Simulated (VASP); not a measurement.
# Results of a VASP single-point calculation on Li3Bi (strained cubic alkali pnictide (D0_3 / full Heusler))

POSCAR

```
Li Bi
 1.0000000000000000
     0.0000000000000000    3.4344619817000002    3.2598425717000001
     3.4344619817000002    0.0000000000000000    3.2598425717000001
     3.4344619817000002    3.4344619817000002    0.0000000000000000
 Li  Bi
   3   1
Cartesian
  1.7172309908500001  1.7172309908500001  1.6299212858500001
  5.1516929725500002  5.1516929725500002  4.8897638575500002
  3.4344619817000002  3.4344619817000002  3.2598425717000001
  0.0000000000000000  0.0000000000000000  0.0000000000000000
```

The gap between bands v and c is 0.68 eV. The least direct gap is 1.54 eV.

Band v is the last that the valence electrons fill when counted band by band, and c is the next. Levels in eV from the top of v:

| point | v−1 | v | c | c+1 |
| --- | --- | --- | --- | --- |
| Γ | 0.00 | 0.00 | 1.54 | 3.26 |
| X | -2.18 | -2.04 | 0.88 | 3.48 |
| K | -2.99 | -1.97 | 1.42 | 4.39 |
| L | -0.82 | -0.54 | 2.01 | 2.39 |
| W | -2.83 | -2.46 | 2.63 | 3.58 |

Which of these levels of theory gave these results?
A. PBE
B. r²SCAN
C. LDA
D. PBE0
E. PBE with spin–orbit coupling
F. HSE06
G. PBEsol

B.

The INCAR was:

```
PREC = Accurate
EDIFF = 1E-7
SIGMA = 0.01
NELM = 120
METAGGA = R2SCAN
ISMEAR = 0
NSW = 0
LWAVE = .FALSE.
IBRION = -1
ENCUT = 520
LCHARG = .FALSE.
NBANDS = 20
ISIF = 2
ALGO = Normal
LREAL = .FALSE.
LASPH = .TRUE.
```

Time and hardware: the r2SCAN single point behind this (4 atoms in its input) needed 2.5 min of wall time on one MPI rank of Intel Xeon Platinum 8488C. Launch command: `mpirun -np 1 vasp_std`. The host was shared with other jobs, which can slow a run.
